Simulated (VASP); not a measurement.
# AlBSb2: single point with PBE

Crystal: AlBSb2.

```
CELL_PARAMETERS angstrom
2.03518 1.17501 6.75557
-2.03518 1.17501 6.75557
0.00000 -2.35002 6.75557
ATOMIC_POSITIONS crystal
B 0.99852 0.99852 0.99852
Al 0.49931 0.49931 0.49931
Sb 0.36688 0.36688 0.36688
Sb 0.88528 0.88528 0.88528
```

The cell was built by a generator and needn't be a form met in nature.

The cell isn't the ideal one: biaxial_xy strain +1.0%.

```json
{
 "Program": "VASP 6.6.1",
 "Task": "single point",
 "Functional": "PBE",
 "Potentials or basis": "VASP PAW PBE potentials, release 64 (B, Al, Sb)",
 "Cutoff": "520 eV",
 "k mesh": "8 × 8 × 8",
 "Occupations": "fermi-dirac, width 0.02 eV",
 "Spin": "no spin polarisation"
}
```

| Item | Value |
| --- | --- |
| Pressure | 0.2 GPa |
| Largest force | 0.118 eV/Å |
| Band gap on the k mesh | none (metal or under the smearing width) |

Forces on the atoms (eV/Å):
```
B    0.000  0.000  0.088
Al   0.000  0.000 -0.110
Sb   0.000  0.000 -0.096
Sb   0.000  0.000  0.118
```

Stress tensor (GPa, compression positive):
```
-0.18  0.00  0.00
 0.00 -0.18  0.00
 0.00  0.00  0.95
```

Levels at points of the mesh, in eV from the Fermi level:
```
           k point  band 6  band 7  band 8  band 9  band 10  band 11
(0.00, 0.00, 0.00)   -0.52   -0.25    0.05    0.05     1.92     2.30
(0.50, 0.00, 0.00)   -3.53   -2.99   -1.76    0.90     1.93     3.17
(0.50, 0.50, 0.00)   -3.20   -1.64   -1.26    0.26     0.72     1.26
(0.50, 0.50, 0.50)   -1.67   -0.32   -0.32    0.07     2.29     2.82
```

Run time: 4.1 min on 1 thread of Intel(R) Xeon(R) Platinum 8488C (Sapphire Rapids), on a shared host, peak memory 0.43 GiB.

Spin-orbit coupling is left out, which matters for the levels of Sb.
